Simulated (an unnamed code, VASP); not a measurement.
## TiTe2: VASP beside the unnamed code

One calculation is typed for both programs; each brings its own data sets. How far apart do they land? The cell is taken from a series of runs on this material, whose earlier steps may have relaxed, scaled, displaced or heated it; both programs get it as it stands.

Calculated with the unnamed code; plane waves, with VASP 6.6.1 beside it; PBE.

### Step 1. Starting point

The cell holds 3 atoms: 1 Ti and 2 Te. Its edges and angles: a = 3.679 Å, b = 3.735 Å, c = 30.424 Å, α = 90.0°, β = 90.0°, γ = 119.5°. Vacuum lies along c.

### Step 2. VASP: zone-centre phonons, PBE, pair 1

Second derivatives magnify differences that forces hide, and they need a tight electronic threshold.

Lines of VASP's logs that name or quote its potential files are left out.

File INCAR:

```
SYSTEM = TiTe2
PREC = Accurate
ENCUT = 500
EDIFF = 1E-08
NELM = 120
ISMEAR = 1
SIGMA = 0.2
LREAL = .FALSE.
ALGO = Normal
GGA = PE
NBANDS = 18
LASPH = .TRUE.
LORBIT = 11
LWAVE = .FALSE.
LCHARG = .FALSE.
ISIF = 2
IBRION = 8
GGA_COMPAT = .FALSE.
NELMDL = -8
KPAR = 2
```

File POSCAR:

```
TiTe2
1.0
    3.6789081462      0.0000000000      0.0000000000
   -1.8394540731      3.2510488906      0.0000000000
    0.0000000000      0.0000000000     30.4240000000
Ti Te
1 2
Direct
    0.0000000000      0.0000000000      0.3286878780
    0.3317039988      0.6634079976      0.3865000725
    0.6682960012      0.3365920024      0.2708756835
```

File KPOINTS:

```
Automatic mesh
0
Gamma
12 12 1
0 0 0
```

The projector-augmented-wave data sets are Ti_sv and Te (PBE family, release 64).

Started as:

```console
mpirun -np 2 vasp_std
```

Numbers of over 12 decimals in the logs are rounded to 6 here.

The program printed:

```text
[banner, memory and clock lines left out]
running    2 mpi-ranks, on    1 nodes
 distrk:  each k-point on    1 cores,    2 groups
 distr:  one band on    1 cores,    1 groups

 POSCAR found type information on POSCAR TiTe
 POSCAR found :  2 types and       3 ions
 LDA part: xc-table for (Slater+PW92), standard interpolation
 POSCAR, INCAR and KPOINTS ok, starting setup
 FFT: planning ... GRIDC
 FFT: planning ... GRID_SOFT
 FFT: planning ... GRID
 WAVECAR not read
 entering main loop
       N       E                     dE             d eps       ncg     rms          rms(c)
DAV:   1     0.149341753443E+03    0.14934E+03   -0.99558E+03  1892   0.940E+02
DAV:   2     0.919309385077E+00   -0.14842E+03   -0.14526E+03  2080   0.221E+02
DAV:   3    -0.172644668541E+02   -0.18184E+02   -0.18122E+02  2824   0.711E+01
DAV:   4    -0.183395145504E+02   -0.10750E+01   -0.10712E+01  2184   0.169E+01
DAV:   5    -0.184401999767E+02   -0.10069E+00   -0.10062E+00  2446   0.410E+00
DAV:   6    -0.184411989083E+02   -0.99893E-03   -0.99877E-03  2230   0.516E-01
DAV:   7    -0.184412341847E+02   -0.35276E-04   -0.35274E-04  2392   0.827E-02
DAV:   8    -0.184412344929E+02   -0.30822E-06   -0.30796E-06  2214   0.856E-03    0.121E+01
DAV:   9    -0.184794860560E+02   -0.38252E-01   -0.37863E+01  1840   0.395E+01    0.154E+01
DAV:  10    -0.166596341740E+02    0.18199E+01   -0.40297E+01  1950   0.371E+01    0.629E+00
DAV:  11    -0.162621968216E+02    0.39744E+00   -0.14325E+00  1740   0.842E+00    0.259E+00
DAV:  12    -0.161950939227E+02    0.67103E-01   -0.88575E-01  2166   0.614E+00    0.146E+00
DAV:  13    -0.161858626719E+02    0.92313E-02   -0.22374E-01  1908   0.366E+00    0.769E-01
DAV:  14    -0.161807176172E+02    0.51451E-02   -0.51124E-02  1728   0.173E+00    0.281E-01
[...]
DAV:  25    -0.161802857038E+02   -0.70425E-05   -0.43870E-07  1818   0.374E-03    0.602E-04
DAV:  26    -0.161802885167E+02   -0.28129E-05   -0.72835E-08  1724   0.107E-03    0.106E-03
DAV:  27    -0.161802900589E+02   -0.15422E-05   -0.21807E-08  1606   0.461E-04    0.838E-04
DAV:  28    -0.161802906580E+02   -0.59911E-06   -0.66908E-09  1552   0.450E-04    0.336E-04
DAV:  29    -0.161802909831E+02   -0.32502E-06   -0.53331E-09  1500   0.414E-04    0.174E-04
DAV:  30    -0.161802910795E+02   -0.96406E-07   -0.51011E-10  1350   0.159E-04    0.160E-04
DAV:  31    -0.161802910905E+02   -0.11014E-07    0.58405E-10  1064   0.694E-05    0.866E-05
DAV:  32    -0.161802910970E+02   -0.65397E-08    0.63107E-10   952   0.608E-05
   1 F= -.16180291E+02 E0= -.16181757E+02  d E =0.439921E-02
 Linear response reoptimize wavefunctions to high precision
DAV:   1    -0.161802911031E+02   -0.60777E-08    0.63604E-10  1206   0.443E-05
DAV:   2    -0.161802911031E+02   -0.38199E-10    0.69871E-10  1004   0.161E-05
 Linear response DOF=           6
 Linear response progress:
  Degree of freedom:   1/  6
       N       E                     dE             d eps       ncg     rms          rms(c)
RMM:   1    -0.745552061882E+00   -0.74555E+00    0.10436E+01  1569   0.135E+02
RMM:   2    -0.701401701778E+00    0.44150E-01   -0.43629E-01  2662   0.506E+00    0.202E-01
RMM:   3    -0.698741899459E+00    0.26598E-02   -0.22849E-02  3051   0.109E+00    0.103E-01
RMM:   4    -0.699124338258E+00   -0.38244E-03   -0.15906E-02  3606   0.488E-01    0.380E-02
RMM:   5    -0.700293647514E+00   -0.11693E-02   -0.11131E-03  3742   0.164E-01    0.225E-02
RMM:   6    -0.701083593067E+00   -0.78995E-03   -0.27438E-04  3437   0.781E-02    0.183E-02
RMM:   7    -0.701213137040E+00   -0.12954E-03   -0.54247E-05  3470   0.415E-02    0.387E-03
RMM:   8    -0.701092083013E+00    0.12105E-03   -0.15918E-05  3926   0.191E-02    0.136E-03
RMM:   9    -0.701114763289E+00   -0.22680E-04   -0.38371E-06  3956   0.893E-03    0.581E-04
RMM:  10    -0.701124567878E+00   -0.98046E-05   -0.17808E-06  4082   0.449E-03    0.340E-04
RMM:  11    -0.701142999096E+00   -0.18431E-04   -0.50069E-07  3754   0.276E-03    0.238E-04
RMM:  12    -0.701136612866E+00    0.63862E-05   -0.50606E-07  3874   0.170E-03    0.643E-05
[...]
RMM:   6    -0.703804477275E+00   -0.66244E-03   -0.33876E-04  3458   0.850E-02    0.215E-02
RMM:   7    -0.704246432236E+00   -0.44195E-03   -0.54119E-05  3427   0.474E-02    0.536E-03
RMM:   8    -0.704072333545E+00    0.17410E-03   -0.22559E-05  4035   0.228E-02    0.154E-03
RMM:   9    -0.704081475014E+00   -0.91415E-05   -0.76434E-06  4067   0.106E-02    0.898E-04
RMM:  10    -0.704099123316E+00   -0.17648E-04   -0.28581E-06  4192   0.554E-03    0.404E-04
RMM:  11    -0.704114556057E+00   -0.15433E-04   -0.18935E-06  3952   0.343E-03    0.164E-04
RMM:  12    -0.704118651406E+00   -0.40953E-05   -0.36497E-07  4118   0.216E-03    0.199E-04
RMM:  13    -0.704112828717E+00    0.58227E-05   -0.15318E-07  3961   0.154E-03    0.853E-05
RMM:  14    -0.704112841060E+00   -0.12343E-07    0.47647E-07  4193   0.113E-03    0.151E-04
RMM:  15    -0.704112175331E+00    0.66573E-06    0.76958E-07  4097   0.873E-04    0.229E-04
RMM:  16    -0.704112177836E+00   -0.25049E-08    0.83410E-07  4239   0.704E-04    0.269E-04
RMM:  17    -0.704112352965E+00   -0.17513E-06    0.10493E-06  4127   0.588E-04    0.303E-04
RMM:  18    -0.704112282006E+00    0.70959E-07    0.10279E-06  4116   0.505E-04    0.328E-04
[...]
RMM:  11    -0.729036329582E+00    0.15627E-05   -0.20044E-05  3909   0.697E-03    0.186E-04
RMM:  12    -0.729038612003E+00   -0.22824E-05   -0.15824E-05  3766   0.573E-03    0.124E-04
RMM:  13    -0.729037193618E+00    0.14184E-05   -0.12921E-05  3846   0.472E-03    0.144E-04
RMM:  14    -0.729037626886E+00   -0.43327E-06   -0.10590E-05  3910   0.397E-03    0.144E-04
[...]
RMM:  23    -0.729039204722E+00   -0.22116E-07   -0.27579E-06  3994   0.154E-03    0.251E-04
RMM:  24    -0.729039246325E+00   -0.41603E-07   -0.19920E-06  3884   0.141E-03    0.292E-04
RMM:  25    -0.729039296375E+00   -0.50050E-07   -0.19004E-06  3686   0.130E-03    0.328E-04
RMM:  26    -0.729039328027E+00   -0.31652E-07   -0.17788E-06  3457   0.120E-03    0.358E-04
RMM:  27    -0.729039352777E+00   -0.24749E-07   -0.11812E-06  3366   0.111E-03    0.386E-04
RMM:  28    -0.729039398156E+00   -0.45379E-07   -0.13063E-06  3228   0.103E-03    0.413E-04
RMM:  29    -0.729039417568E+00   -0.19412E-07   -0.13215E-06  2764   0.962E-04    0.435E-04
RMM:  30    -0.729039419307E+00   -0.17383E-08   -0.10362E-06  4084   0.902E-04    0.449E-04
 first order change of Fermi-energy  -0.45156E-03
 force on displaced ion       1 direction 3 :   0.000   0.264 -10.641
 Linear response progress:
  Degree of freedom:   4/  6
       N       E                     dE             d eps       ncg     rms          rms(c)
RMM:   1    -0.415453461965E-01   -0.41545E-01    0.12949E-02  6380   0.106E+00
RMM:   2    -0.402573040557E-01    0.12880E-02   -0.39081E-03  5534   0.332E-01    0.716E-02
RMM:   3    -0.404320076288E-01   -0.17470E-03   -0.72139E-04  6179   0.123E-01    0.388E-02
RMM:   4    -0.405037242352E-01   -0.71717E-04   -0.14496E-04  6703   0.501E-02    0.299E-02
RMM:   5    -0.406306989487E-01   -0.12697E-03   -0.42199E-05  5942   0.334E-02    0.431E-03
RMM:   6    -0.406260562383E-01    0.46427E-05   -0.12161E-05  6220   0.153E-02    0.401E-03
RMM:   7    -0.406232473209E-01    0.28089E-05   -0.37858E-06  6268   0.802E-03    0.187E-03
RMM:   8    -0.406211440203E-01    0.21033E-05   -0.14893E-06  6616   0.389E-03    0.440E-04
RMM:   9    -0.406212177918E-01   -0.73771E-07   -0.44106E-06  7008   0.185E-03    0.203E-04
RMM:  10    -0.406212844259E-01   -0.66634E-07    0.14987E-06  7144   0.857E-04    0.956E-05
RMM:  11    -0.406213152700E-01   -0.30844E-07   -0.92963E-07  7088   0.449E-04    0.463E-05
RMM:  12    -0.406212850839E-01    0.30186E-07    0.78923E-07  7060   0.245E-04    0.152E-05
RMM:  13    -0.406212969363E-01   -0.11852E-07   -0.28018E-07  7217   0.139E-04    0.987E-06
RMM:  14    -0.406212991373E-01   -0.22010E-08    0.24993E-07  7071   0.828E-05    0.209E-06
RMM:  15    -0.406212985189E-01    0.61839E-09   -0.15768E-08  7187   0.530E-05    0.340E-06
 first order change of Fermi-energy  -0.77648E-03
 force on displaced ion       2 direction 1 :  -2.955  -0.001   0.001
 Linear response progress:
  Degree of freedom:   5/  6
       N       E                     dE             d eps       ncg     rms          rms(c)
RMM:   1    -0.422710113782E-01   -0.42271E-01    0.12419E-02  3707   0.107E+00
RMM:   2    -0.407979068635E-01    0.14731E-02   -0.40159E-03  3263   0.331E-01    0.707E-02
RMM:   3    -0.409718142356E-01   -0.17391E-03   -0.72213E-04  3572   0.124E-01    0.387E-02
RMM:   4    -0.410473142720E-01   -0.75500E-04   -0.14243E-04  3766   0.525E-02    0.303E-02
RMM:   5    -0.411440965560E-01   -0.96782E-04   -0.44331E-05  3252   0.436E-02    0.238E-02
RMM:   6    -0.411748477338E-01   -0.30751E-04   -0.17704E-05  3155   0.337E-02    0.427E-03
RMM:   7    -0.411713494052E-01    0.34983E-05   -0.68566E-06  3974   0.127E-02    0.253E-03
RMM:   8    -0.411677753862E-01    0.35740E-05   -0.16187E-06  3917   0.492E-03    0.511E-04
RMM:   9    -0.411681780857E-01   -0.40270E-06   -0.26267E-06  4122   0.224E-03    0.290E-04
RMM:  10    -0.411683220709E-01   -0.14399E-06   -0.18702E-07  4108   0.106E-03    0.115E-04
RMM:  11    -0.411684292937E-01   -0.10722E-06   -0.17279E-07  4176   0.563E-04    0.505E-05
RMM:  12    -0.411683999379E-01    0.29356E-07    0.13595E-07  4189   0.305E-04    0.188E-05
RMM:  13    -0.411684127871E-01   -0.12849E-07   -0.22610E-07  4221   0.175E-04    0.915E-06
RMM:  14    -0.411684170463E-01   -0.42592E-08    0.11333E-08  4150   0.107E-04    0.291E-06
 first order change of Fermi-energy  -0.24217E-02
 force on displaced ion       2 direction 2 :  -0.000  -3.019   0.131
 Linear response progress:
  Degree of freedom:   6/  6
       N       E                     dE             d eps       ncg     rms          rms(c)
RMM:   1    -0.830411563538E-01   -0.83041E-01    0.36521E-02  3670   0.126E+00
RMM:   2    -0.814077591195E-01    0.16334E-02   -0.48618E-03  3335   0.364E-01    0.122E-01
RMM:   3    -0.816083669854E-01   -0.20061E-03   -0.96509E-04  3072   0.212E-01    0.115E-01
RMM:   4    -0.815392022353E-01    0.69165E-04   -0.44168E-04  3066   0.164E-01    0.561E-02
RMM:   5    -0.815529551343E-01   -0.13753E-04   -0.12628E-04  3325   0.700E-02    0.413E-02
RMM:   6    -0.816169528481E-01   -0.63998E-04   -0.47076E-05  3296   0.488E-02    0.977E-03
RMM:   7    -0.816124242831E-01    0.45286E-05   -0.16418E-05  3794   0.236E-02    0.566E-03
RMM:   8    -0.816126396082E-01   -0.21533E-06   -0.75275E-06  4003   0.114E-02    0.337E-03
RMM:   9    -0.816124071730E-01    0.23244E-06   -0.36234E-06  3810   0.553E-03    0.148E-03
RMM:  10    -0.816134932480E-01   -0.10861E-05   -0.30634E-06  3969   0.282E-03    0.613E-04
RMM:  11    -0.816139877704E-01   -0.49452E-06    0.77350E-07  3840   0.155E-03    0.583E-04
RMM:  12    -0.816139372780E-01    0.50492E-07   -0.10912E-06  3937   0.781E-04    0.122E-04
RMM:  13    -0.816140987190E-01   -0.16144E-06   -0.80793E-07  3866   0.425E-04    0.397E-05
RMM:  14    -0.816143448920E-01   -0.24617E-06   -0.45892E-07  3701   0.282E-04    0.106E-04
RMM:  15    -0.816144734139E-01   -0.12852E-06   -0.39114E-07  3917   0.161E-04    0.426E-05
RMM:  16    -0.816146410925E-01   -0.16768E-06    0.13625E-07  3696   0.126E-04    0.305E-05
RMM:  17    -0.816146893135E-01   -0.48221E-07    0.86663E-08  3775   0.862E-05    0.165E-05
RMM:  18    -0.816146795995E-01    0.97140E-08    0.17650E-07  3743   0.708E-05    0.133E-05
RMM:  19    -0.816146816019E-01   -0.20024E-08    0.53600E-08  3995   0.474E-05    0.874E-06
 first order change of Fermi-energy   0.36616E+00
 force on displaced ion       2 direction 3 :  -0.000   0.142  -6.955
 Linear response finished
```

Hardware: 2 MPI ranks of AMD EPYC 9R45 (Zen 5), shared host.

OUTCAR, selected parts (step 2):

```text
ion  position               nearest neighbor table
   1  0.000  0.000  0.329-   3 2.77   3 2.77   2 2.77   2 2.77   3 2.78   2 2.78
   2  0.332  0.663  0.387-   1 2.77   1 2.77   1 2.78
   3  0.668  0.337  0.271-   1 2.77   1 2.77   1 2.78

  LATTYP: Found a base centered orthorhombic cell.
 ALAT       =     3.6789081462
 B/A-ratio  =     1.7673987832
 C/A-ratio  =     8.2698449624

 Subroutine GETGRP returns: Found  4 space group operations
 (whereof  2 operations were pure point group operations)

The static configuration has the point symmetry C_1h.
 The point group associated with its full space group is C_2h.

 Found     43 irreducible k-points:

   k-points           NKPTS =     43   k-points in BZ     NKDIM =     43   number of bands    NBANDS=     18

   dimension x,y,z NGX =    28 NGY =   28 NGZ =  224
   dimension x,y,z NGXF=    56 NGYF=   56 NGZF=  448

   ENCUT  =  500.0 eV  36.75 Ry    6.06 a.u.   6.71  6.81 55.47*2*pi/ulx,y,z

   NELECT =      24.0000    total number of electrons

 k-points in reciprocal lattice and weights: Automatic mesh
   0.00000000  0.00000000  0.00000000       0.007
   0.08333333  0.00000000  0.00000000       0.028
   0.16666667  0.00000000  0.00000000       0.028
   0.25000000 -0.00000000  0.00000000       0.028
   0.33333333 -0.00000000  0.00000000       0.028
   0.41666667  0.00000000  0.00000000       0.028
   0.50000000 -0.00000000  0.00000000       0.014
   0.00000000  0.08333333  0.00000000       0.014
   0.08333333  0.08333333  0.00000000       0.028
[...]
0.16666667  0.41666667  0.00000000       0.014
   0.00000000  0.50000000  0.00000000       0.007

 average (electrostatic) potential at core
       1 -83.7930       2 -96.3107       3 -96.3107

  Total        0.6723713      0.1764148      0.0199905      0.0000000     -0.0008247      0.0000000
  in kB        2.9604723      0.7767600      0.0880187      0.0000000     -0.0036311      0.0000000
  external PRESSURE =       1.2750837 kB  Pullay stress =       0.0000000 kB

  energy-cutoff  :      500.00
  volume of cell :      363.88
      direct lattice vectors                 reciprocal lattice vectors
     3.678908146  0.000000000  0.000000000     0.271819779  0.153796518  0.000000000
    -1.839454073  3.251048891  0.000000000     0.000000000  0.307593036  0.000000000
     0.000000000  0.000000000 30.424000000     0.000000000  0.000000000  0.032868788

 POSITION                                       TOTAL-FORCE (eV/Angst)
 -----------------------------------------------------------------------------------
      0.00000      0.00000     10.00000         0.000000      0.000000      0.000000
      0.00000      2.15677     11.75888        -0.000000      0.000113      0.009224
      1.83945      1.09428      8.24112         0.000000     -0.000113     -0.009224
 -----------------------------------------------------------------------------------
    total drift:                               -0.000000     -0.000001     -0.000017

 Eigenvectors and eigenvalues of the dynamical matrix
 ----------------------------------------------------

   1 f  =    8.035359 THz    50.487650 2PiTHz  268.030728 cm-1    33.231560 meV
             X         Y         Z           dx          dy          dz
      0.000000  0.000000 10.000000    -0.000000   -0.037135    0.916898
      0.000000  2.156772 11.758878    -0.000000    0.011314   -0.280770
      1.839454  1.094277  8.241122     0.000000    0.011314   -0.280770

   2 f  =    5.003242 THz    31.436300 2PiTHz  166.890205 cm-1    20.691739 meV
             X         Y         Z           dx          dy          dz
      0.000000  0.000000 10.000000     0.000000    0.916585    0.037176
      0.000000  2.156772 11.758878    -0.000000   -0.281281   -0.011245
      1.839454  1.094277  8.241122    -0.000000   -0.281281   -0.011245

   3 f  =    4.854868 THz    30.504037 2PiTHz  161.940977 cm-1    20.078113 meV
             X         Y         Z           dx          dy          dz
      0.000000  0.000000 10.000000    -0.918576    0.000000   -0.000000
      0.000000  2.156772 11.758878     0.279480   -0.000000   -0.000000
      1.839454  1.094277  8.241122     0.279480   -0.000000    0.000000

   4 f  =    4.057488 THz    25.493952 2PiTHz  135.343247 cm-1    16.780416 meV
             X         Y         Z           dx          dy          dz
      0.000000  0.000000 10.000000    -0.000000    0.000000    0.000000
      0.000000  2.156772 11.758878     0.000000   -0.021674    0.706775
      1.839454  1.094277  8.241122    -0.000000    0.021674   -0.706775

   5 f  =    2.763621 THz    17.364345 2PiTHz   92.184487 cm-1    11.429415 meV
             X         Y         Z           dx          dy          dz
      0.000000  0.000000 10.000000    -0.000000    0.000000    0.000000
      0.000000  2.156772 11.758878     0.707107    0.000000    0.000000
      1.839454  1.094277  8.241122    -0.707107   -0.000000   -0.000000

   6 f  =    2.752927 THz    17.297148 2PiTHz   91.827746 cm-1    11.385184 meV
             X         Y         Z           dx          dy          dz
      0.000000  0.000000 10.000000    -0.000000   -0.000000   -0.000000
      0.000000  2.156772 11.758878    -0.000000    0.706775    0.021674
      1.839454  1.094277  8.241122     0.000000   -0.706775   -0.021674

   7 f/i=    0.000432 THz     0.002717 2PiTHz    0.014424 cm-1     0.001788 meV
             X         Y         Z           dx          dy          dz
      0.000000  0.000000 10.000000     0.000000   -0.108533   -0.382317
      0.000000  2.156772 11.758878     0.000000   -0.177143   -0.624218
      1.839454  1.094277  8.241122     0.000000   -0.177143   -0.624218

   8 f/i=    0.003747 THz     0.023541 2PiTHz    0.124976 cm-1     0.015495 meV
             X         Y         Z           dx          dy          dz
      0.000000  0.000000 10.000000     0.000000    0.383033   -0.108400
      0.000000  2.156772 11.758878     0.000000    0.623998   -0.177184
      1.839454  1.094277  8.241122     0.000000    0.623998   -0.177184

   9 f/i=    0.011738 THz     0.073750 2PiTHz    0.391527 cm-1     0.048543 meV
             X         Y         Z           dx          dy          dz
      0.000000  0.000000 10.000000     0.395245    0.000000    0.000000
      0.000000  2.156772 11.758878     0.649531    0.000000    0.000000
      1.839454  1.094277  8.241122     0.649531    0.000000    0.000000

 ELASTIC MODULI CONTR FROM IONIC RELAXATION (kBar)
 Direction    XX          YY          ZZ          XY          YZ          ZX
 --------------------------------------------------------------------------------
 XX         -63.3224    -43.0842   -112.7664     -0.0000     33.7586      0.0000
 YY         -43.0842    -56.7590   -106.5056     -0.0000    -29.0574      0.0000
 ZZ        -112.7664   -106.5056   -233.1316     -0.0000      3.6650      0.0000
 XY          -0.0000     -0.0000     -0.0000    -14.5032     -0.0000     36.5194
 YZ          33.7586    -29.0574      3.6650     -0.0000   -116.6227      0.0000
 ZX           0.0000      0.0000      0.0000     36.5194      0.0000    -91.9567
 --------------------------------------------------------------------------------
```

This run has no spin polarisation, so a moment on Ti, if there is one, isn't seen. Energies printed during the response cycles are not total energies of the cell.

[end of part 1 of 2]

[Lines on the potential files, build, host, timing and source positions are cut from VASP's logs without a mark.]

[Logs are printed without paths, hosts, clocks, repeated set-up lines and the standing remarks that a program may print on its own settings, such as how far it seeks lower states.]

[Hosts, paths, dates, database ids (printed as entryN), source tags and the programs' standing remarks are cut or masked in the printed files.]

[VASP runs that did not converge can be left out without a line of their own.]
